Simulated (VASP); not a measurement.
These are LDA (Ceperley-Alder, Perdew-Zunger), VASP's LDA PAW potentials (set 64) (plane waves; VASP) values and carry that method's errors.

VASP input:

INCAR:
```
SYSTEM = SiC
PREC = Accurate
ENCUT = 520
EDIFF = 1E-8
NELM = 100
ALGO = Normal
LREAL = .FALSE.
LASPH = .TRUE.
ISMEAR = 0
SIGMA = 0.05
LWAVE = .FALSE.
LCHARG = .FALSE.
IBRION = 1
ISIF = 2
NSW = 30
EDIFFG = -0.001
```

**KPOINTS**
```
Automatic mesh
0
Gamma
10 10 10
0 0 0
```

### POSCAR
```
SiC
1
   -0.0000000000     2.1512501539     2.1512501539
    2.1512501539     0.0000000000     2.1512501539
    2.1512501539     2.1512501539    -0.0000000000
Si C
1 1
Direct
  0.0000000000   0.0000000000   0.0000000000
  0.2500000000   0.2500000000   0.2500000000
```

POTCAR, in this order: Si C (LDA.64 set). Program: vasp_std.

The resulting files:

**OUTCAR**
```
 ion  position               nearest neighbor table
   1  0.000  0.000  0.000-   2 1.86   2 1.86   2 1.86   2 1.86
   2  0.250  0.250  0.250-   1 1.86   1 1.86   1 1.86   1 1.86
  LATTYP: Found a face centered cubic cell.
 ALAT       =     4.3025003078
 Subroutine PRICEL returns:
 Original cell was already a primitive cell.
 Subroutine GETGRP returns: Found 24 space group operations
The static configuration has the point symmetry T_d .
The dynamic configuration has the point symmetry T_d .
 Subroutine INISYM returns: Found 24 space group operations
 Subroutine IBZKPT returns following result:
 Found     47 irreducible k-points:

 Following reciprocal coordinates:
            Coordinates               Weight
  0.000000  0.000000  0.000000      1.000000
  0.100000  0.000000  0.000000      8.000000
  0.200000  0.000000  0.000000      8.000000
  0.300000  0.000000  0.000000      8.000000
  0.400000  0.000000  0.000000      8.000000
  0.500000  0.000000  0.000000      4.000000
  0.100000  0.100000  0.000000      6.000000
  0.200000  0.100000  0.000000     24.000000
  0.300000  0.100000  0.000000     24.000000
  0.400000  0.100000  0.000000     24.000000
  0.500000  0.100000  0.000000     24.000000
 -0.400000  0.100000  0.000000     24.000000
 -0.300000  0.100000  0.000000     24.000000
 -0.200000  0.100000  0.000000     24.000000
 -0.100000  0.100000  0.000000     12.000000
  0.200000  0.200000  0.000000      6.000000
  0.300000  0.200000  0.000000     24.000000
  0.400000  0.200000  0.000000     24.000000
  0.500000  0.200000  0.000000     24.000000
 -0.400000  0.200000  0.000000     24.000000
 -0.300000  0.200000  0.000000     24.000000
 -0.200000  0.200000  0.000000     12.000000
  0.300000  0.300000  0.000000      6.000000
  0.400000  0.300000  0.000000     24.000000
  0.500000  0.300000  0.000000     24.000000
 -0.400000  0.300000  0.000000     24.000000
 -0.300000  0.300000  0.000000     12.000000
  0.400000  0.400000  0.000000      6.000000
  0.500000  0.400000  0.000000     24.000000
 -0.400000  0.400000  0.000000     12.000000
  0.500000  0.500000  0.000000      3.000000
  0.300000  0.200000  0.100000     24.000000
  0.400000  0.200000  0.100000     48.000000
  0.500000  0.200000  0.100000     48.000000
 -0.400000  0.200000  0.100000     24.000000
  0.400000  0.300000  0.100000     24.000000
  0.500000  0.300000  0.100000     48.000000
 -0.400000  0.300000  0.100000     48.000000
 -0.300000  0.300000  0.100000     48.000000
 -0.200000  0.300000  0.100000     24.000000
   k-points           NKPTS =     47   k-points in BZ     NKDIM =     47   number of bands    NBANDS=      8
   number of dos      NEDOS =    301   number of ions     NIONS =      2
   total plane-waves  NPLWV =  13824
   dimension x,y,z NGX =    24 NGY =   24 NGZ =   24
   dimension x,y,z NGXF=    48 NGYF=   48 NGZF=   48
   ions per type =               1   1
   PREC   = accura    normal or accurate (medium, high low for compatibility)
   ISTART =      0    job   : 0-new  1-cont  2-samecut
   ICHARG =      2    charge: 1-file 2-atom 10-const
   ISPIN  =      1    spin polarized calculation?
   LNONCOLLINEAR =      F non collinear calculations
   LSORBIT =      F    spin-orbit coupling
   INIWAV =      1    electr: 0-lowe 1-rand  2-diag
   ENCUT  =  520.0 eV  38.22 Ry    6.18 a.u.   5.66  5.66  5.66*2*pi/ulx,y,z
   NELM   =    100;   NELMIN=  2; NELMDL= -5     # of ELM steps
   EDIFF  = 0.1E-07   stopping-criterion for ELM
   LREAL  =      F    real-space projection
   NLSPLINE    = F    spline interpolate recip. space projectors
   LMAXMIX     =    2 max onsite mixed and CHGCAR
...
```

### OSZICAR
```
       N       E                     dE             d eps       ncg     rms          rms(c)
DAV:   1     0.139683420333E+01    0.13968E+01   -0.40782E+03   792   0.833E+02
DAV:   2    -0.184697784086E+02   -0.19867E+02   -0.18901E+02  1072   0.106E+02
DAV:   3    -0.187899553600E+02   -0.32018E+00   -0.32018E+00   888   0.167E+01
DAV:   4    -0.187910209112E+02   -0.10656E-02   -0.10656E-02  1176   0.106E+00
DAV:   5    -0.187910211302E+02   -0.21897E-06   -0.21897E-06   880   0.140E-02    0.949E+00
DAV:   6    -0.167430386317E+02    0.20480E+01   -0.85813E+00   832   0.167E+01    0.419E+00
DAV:   7    -0.166569696400E+02    0.86069E-01   -0.38228E-01  1112   0.442E+00    0.186E+00
DAV:   8    -0.166365893186E+02    0.20380E-01   -0.25593E-02   856   0.129E+00    0.180E-01
DAV:   9    -0.166363984493E+02    0.19087E-03   -0.90681E-04  1160   0.247E-01    0.901E-02
DAV:  10    -0.166364036180E+02   -0.51688E-05   -0.80426E-05   904   0.649E-02    0.255E-02
DAV:  11    -0.166364036719E+02   -0.53880E-07   -0.26818E-06  1088   0.120E-02    0.132E-02
DAV:  12    -0.166364034942E+02    0.17769E-06   -0.84137E-07   864   0.574E-03    0.434E-04
DAV:  13    -0.166364034973E+02   -0.30598E-08   -0.10398E-08   808   0.994E-04
   1 F= -.16636403E+02 E0= -.16636403E+02  d E =-.166364E+02
```

**OUTCAR**
```
------------------------ aborting loop because EDIFF is reached ----------------------------------------
  FORCE on cell =-STRESS in cart. coord.  units (eV):
  Direction    XX          YY          ZZ          XY          YZ          ZX
  --------------------------------------------------------------------------------------
  Total        0.5964067      0.5964067      0.5964067     -0.0000000     -0.0000000      0.0000000
  in kB       47.9899564     47.9899564     47.9899564     -0.0000000     -0.0000000      0.0000000
  external PRESSURE =      47.9899564 kB  Pullay stress =       0.0000000 kB
  volume of cell :       19.91
      direct lattice vectors                 reciprocal lattice vectors
     0.000000000  2.151250154  2.151250154    -0.232422993  0.232422993  0.232422993
     2.151250154  0.000000000  2.151250154     0.232422993 -0.232422993  0.232422993
     2.151250154  2.151250154  0.000000000     0.232422993  0.232422993 -0.232422993
  FREE ENERGIE OF THE ION-ELECTRON SYSTEM (eV)
  ---------------------------------------------------
  free  energy   TOTEN  =       -16.6364034973 eV

  energy  without entropy=      -16.6364034973  energy(sigma->0) =      -16.63640350

 reached required accuracy - stopping structural energy minimisation
```
(Selected blocks of OUTCAR.)

The compound is SiC in the zinc blende structure. This cell is one point of a volume scan, at 0.98 of the reference volume.
